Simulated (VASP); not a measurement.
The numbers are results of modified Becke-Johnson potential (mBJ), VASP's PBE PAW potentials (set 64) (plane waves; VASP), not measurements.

The input files of a VASP run:

File KPOINTS:
```
Automatic mesh
0
Gamma
4 4 4
0 0 0
```

**POSCAR**
```
Al4Ga4N8
1.0
  3.1703869674  -5.4912712034   0.0040726644
  3.1722137294   5.4923258849  -0.0020363321
  0.0016410012  -0.0028422974   5.1388146522
Al N Ga
4 8 4
Cart
  1.5765521020  -0.9143147801   2.5780026145
  1.5890584245   0.9034408781   0.0080925310
  3.1749338494   3.6712609893   0.0065589522
  4.7664860469  -0.9248164582   2.5795361914
  1.5473657846  -0.8975821742   4.4976072675
  1.5897815260   0.8677754537   1.9155928250
  3.1346110413   1.8531965577   4.5620139819
  3.1750361453   3.7049033853   1.9261636052
  3.2099469344  -3.6817496965   4.5519872955
  3.1695530054  -1.7855786334   1.9946429859
  4.7970116610  -0.9432753957   4.4870364853
  4.7549022489   0.8729876299   1.9805436291
  3.1630916315   1.8371518265   2.5806768731
  3.1798755168  -3.6644303857   2.5827246888
  3.1692078554  -1.8182659132   0.0133058771
  4.7549389944   0.9076898964   0.0112810224
```

### INCAR
```
SYSTEM = Al4Ga4N8
PREC = Accurate; ENCUT = 500; LREAL = Auto
LASPH = .True.
EDIFF = 1E-6; NELM = 200; ALGO = Normal
LMAXMIX = 4; LMIXTAU = .True.
ISMEAR = 0; SIGMA = 0.05
METAGGA = MBJ
ISIF = 0
LWAVE = .False.; LCHARG = .False.
```

POTCAR, in this order: Al N Ga_d (PBE.64 set). Program: vasp_std. Read from the step before: WAVECAR.

Output

### OUTCAR
```
 ion  position               nearest neighbor table
   1  0.332  0.165  0.501-   6 1.90  10 1.91   8 1.91   5 1.92   2 3.15   3 3.15   3 3.15   2 3.15
                             4 3.15   4 3.19
   2  0.168  0.333  0.002-   9 1.89   7 1.91   6 1.91   5 1.91   1 3.15   1 3.15   3 3.15   3 3.19
  LATTYP: Found a base centered monoclinic cell.
 ALAT       =     6.3407751528
 B/A-ratio  =     1.7327157995
 C/A-ratio  =     0.8104396665
 COS(beta)  =    -0.0012809663
 Subroutine PRICEL returns:
 Original cell was already a primitive cell.
 Subroutine GETGRP returns: Found  2 space group operations
The static configuration has the point symmetry C_1 .
 The point group associated with its full space group is C_1h.
The dynamic configuration has the point symmetry C_1 .
 Subroutine INISYM returns: Found  2 space group operations
 Subroutine IBZKPT returns following result:
 Found     24 irreducible k-points:

 Following reciprocal coordinates:
            Coordinates               Weight
  0.000000  0.000000  0.000000      1.000000
  0.250000  0.000000 -0.000000      4.000000
  0.500000  0.000000 -0.000000      2.000000
  0.000000  0.250000 -0.000000      2.000000
...
```

**OSZICAR**
```
       N       E                     dE             d eps       ncg     rms          rms(c)
DAV:   1     0.505027574351E+03    0.50503E+03   -0.17935E+01  4326   0.384E+01    0.359E+00
DAV:   2     0.503174195427E+03   -0.18534E+01   -0.14828E+01  3712   0.365E+01    0.698E+00
DAV:   3     0.501542548090E+03   -0.16316E+01   -0.27048E+00  4168   0.799E+00    0.816E+00
DAV:   4     0.501985747575E+03    0.44320E+00   -0.86851E-02  3812   0.152E+00    0.767E+00
DAV:   5     0.510435018081E+03    0.84493E+01   -0.23728E+00  3252   0.630E+00    0.313E+00
DAV:   6     0.512145991916E+03    0.17110E+01   -0.39291E-01  3884   0.339E+00    0.286E+00
DAV:   7     0.512696569992E+03    0.55058E+00   -0.19531E-01  3174   0.217E+00    0.240E+00
DAV:   8     0.513795972243E+03    0.10994E+01   -0.28954E-02  3728   0.994E-01    0.174E+00
DAV:   9     0.515003546061E+03    0.12076E+01   -0.43369E-02  3450   0.839E-01    0.895E-01
DAV:  10     0.515220923155E+03    0.21738E+00   -0.62278E-03  4010   0.513E-01    0.787E-01
DAV:  11     0.515310503661E+03    0.89581E-01   -0.10881E-03  3542   0.210E-01    0.688E-01
DAV:  12     0.515606857069E+03    0.29635E+00   -0.55169E-03  3550   0.509E-01    0.313E-01
DAV:  13     0.515887866177E+03    0.28101E+00   -0.50154E-03  3740   0.376E-01    0.238E-01
DAV:  14     0.515898305101E+03    0.10439E-01   -0.76579E-04  3860   0.132E-01    0.199E-01
DAV:  15     0.515899262842E+03    0.95774E-03   -0.31944E-05  3738   0.370E-02    0.197E-01
DAV:  16     0.515903166983E+03    0.39041E-02   -0.93332E-06  3358   0.259E-02    0.201E-01
DAV:  17     0.515892922573E+03   -0.10244E-01   -0.12783E-05  3954   0.499E-02    0.196E-01
DAV:  18     0.515934133198E+03    0.41211E-01   -0.18607E-04  3824   0.170E-01    0.247E-01
DAV:  19     0.515932268928E+03   -0.18643E-02   -0.50942E-05  3912   0.410E-02    0.258E-01
DAV:  20     0.515861023177E+03   -0.71246E-01   -0.23629E-04  3636   0.161E-01    0.101E-01
DAV:  21     0.515841414020E+03   -0.19609E-01   -0.10395E-03  3398   0.239E-01    0.104E-01
DAV:  22     0.515843682650E+03    0.22686E-02   -0.25374E-04  4128   0.106E-01    0.910E-02
DAV:  23     0.515817976986E+03   -0.25706E-01   -0.90833E-05  3398   0.511E-02    0.422E-02
DAV:  24     0.515820051141E+03    0.20742E-02   -0.15315E-04  3904   0.797E-02    0.517E-02
DAV:  25     0.515807478943E+03   -0.12572E-01   -0.25948E-05  3324   0.586E-02    0.300E-02
DAV:  26     0.515805885422E+03   -0.15935E-02   -0.77846E-06  3658   0.136E-02    0.206E-02
DAV:  27     0.515806064422E+03    0.17900E-03   -0.19740E-06  2262   0.177E-02    0.139E-02
DAV:  28     0.515807847369E+03    0.17829E-02   -0.87506E-06  3184   0.241E-02    0.164E-02
DAV:  29     0.515809265866E+03    0.14185E-02   -0.17249E-06  1868   0.186E-02    0.935E-03
DAV:  30     0.515815466620E+03    0.62008E-02   -0.61003E-07  1722   0.658E-03    0.224E-03
DAV:  31     0.515815378524E+03   -0.88097E-04   -0.33814E-07  1704   0.462E-03    0.240E-03
DAV:  32     0.515817190394E+03    0.18119E-02   -0.34280E-07  1700   0.520E-03    0.136E-03
DAV:  33     0.515817192699E+03    0.23054E-05   -0.16835E-07  1686   0.279E-03    0.128E-03
DAV:  34     0.515816911499E+03   -0.28120E-03   -0.76457E-08  1674   0.178E-03    0.145E-03
DAV:  35     0.515817577153E+03    0.66565E-03   -0.44125E-08  1668   0.231E-03    0.108E-03
DAV:  36     0.515817574956E+03   -0.21969E-05   -0.22405E-08  1668   0.190E-03    0.759E-04
DAV:  37     0.515817596930E+03    0.21974E-04   -0.24457E-08  1656   0.112E-03    0.443E-04
DAV:  38     0.515817799447E+03    0.20252E-03   -0.13516E-08  1650   0.789E-04    0.304E-04
DAV:  39     0.515817787194E+03   -0.12253E-04   -0.73353E-09  1650   0.551E-04    0.243E-04
DAV:  40     0.515817697968E+03   -0.89226E-04   -0.46264E-09  1644   0.763E-04    0.250E-04
DAV:  41     0.515817697459E+03   -0.50888E-06   -0.32013E-09  1560   0.349E-04
   1 F= 0.51581770E+03 E0= 0.51581770E+03  d E =-.137163E-13
```

OUTCAR:
```
------------------------ aborting loop because EDIFF is reached ----------------------------------------
  volume of cell :      179.00
      direct lattice vectors                 reciprocal lattice vectors
     3.170386967 -5.491271203  0.004072664     0.157679208 -0.091071135 -0.000100724
     3.172213729  5.492325885 -0.002036332     0.157648897  0.091018635  0.000000000
     0.001641001 -0.002842297  5.138814652    -0.000062495  0.000108244  0.194597486
 POSITION                                       TOTAL-FORCE (eV/Angst)
 -----------------------------------------------------------------------------------
      1.57655     -0.91431      2.57800         0.040590      0.341266     -0.182181
      1.58906      0.90344      0.00809        -0.309223      0.251291      0.084629
      3.17493      3.67126      0.00656        -0.315840      0.135481     -0.182181
      4.76649     -0.92482      2.57954        -0.063013      0.393440      0.084629
      1.54737     -0.89758      4.49761        -0.531438      0.306970     -0.313646
      1.58978      0.86778      1.91559        -0.005469     -0.608670     -0.511466
      3.13461      1.85320      4.56201        -0.554206      0.359136      0.358801
      3.17504      3.70490      1.92616        -0.000125      0.613724     -0.313646
      3.20995     -3.68175      4.55199         0.548327     -0.283266      0.167833
      3.16955     -1.78558      1.99464        -0.033918      0.659525      0.358801
      4.79701     -0.94328      4.48704         0.529859     -0.299599     -0.511466
      4.75490      0.87299      1.98054        -0.028848     -0.616499      0.167833
      3.16309      1.83715      2.58068         0.079088     -0.482385      0.028759
      3.17988     -3.66443      2.58272        -0.096207     -0.362697      0.367271
      3.16921     -1.81827      0.01331         0.378213     -0.309685      0.028759
      4.75494      0.90769      0.01128         0.362209     -0.098031      0.367271
 -----------------------------------------------------------------------------------
    total drift:                                0.293591     -0.493636      1.668062
  FREE ENERGIE OF THE ION-ELECTRON SYSTEM (eV)
  ---------------------------------------------------
  free  energy   TOTEN  =       515.8176974589 eV

  energy  without entropy=      515.8176974589  energy(sigma->0) =      515.81769746

     CMBJ =    1.0000

     CMBJA=   -0.0120

     CMBJB=    1.0230

     CMBJE=    0.5000

    CMBJ =    1.3132
```
(Selected blocks of OUTCAR.)

### OUTCAR
```
 val. band max:        5.6884958991   @ k =   0.0000   0.0000   0.0000

 cond. band min:       9.6184362046   @ k =   0.0000   0.0000   0.0000


 Fermi energy:         5.9344291541

 k-point     1 :       0.0000    0.0000    0.0000
  band No.  band energies     occupation
      1     -10.1313      2.00000
      2      -9.1964      2.00000
      3      -9.0953      2.00000
      4      -8.9939      2.00000
      5      -8.9512      2.00000
      6      -8.7247      2.00000
      7      -8.6003      2.00000
      8      -8.4750      2.00000
      9      -7.1792      2.00000
     10      -7.1765      2.00000
     11      -7.1562      2.00000
     12      -7.1319      2.00000
     13      -7.0650      2.00000
     14      -7.0356      2.00000
     15      -6.9976      2.00000
     16      -6.9892      2.00000
     17      -6.9639      2.00000
     18      -6.9523      2.00000
     19      -6.9088      2.00000
     20      -6.9009      2.00000
     21      -6.8574      2.00000
     22      -6.7878      2.00000
     23      -6.6726      2.00000
     24      -6.4805      2.00000
     25      -6.4296      2.00000
     26      -6.2006      2.00000
     27      -6.0401      2.00000
     28      -5.9327      2.00000
     29      -0.2552      2.00000
     30       0.2086      2.00000
     31       0.3427      2.00000
     32       0.4018      2.00000
     33       1.2068      2.00000
     34       1.3675      2.00000
     35       1.5679      2.00000
     36       2.2416      2.00000
     37       2.2776      2.00000
     38       2.3041      2.00000
     39       3.4150      2.00000
     40       3.4267      2.00000
     41       3.5096      2.00000
     42       3.9027      2.00000
     43       3.9293      2.00000
     44       3.9371      2.00000
     45       4.6399      2.00000
     46       4.6598      2.00000
     47       4.8762      2.00000
     48       5.0286      2.00000
     49       5.0711      2.00000
     50       5.6003      2.00000
     51       5.6430      2.00000
...
```

mBJ is a potential without an energy functional, so only the levels count.

The cell's shape comes from a PBE relaxation.
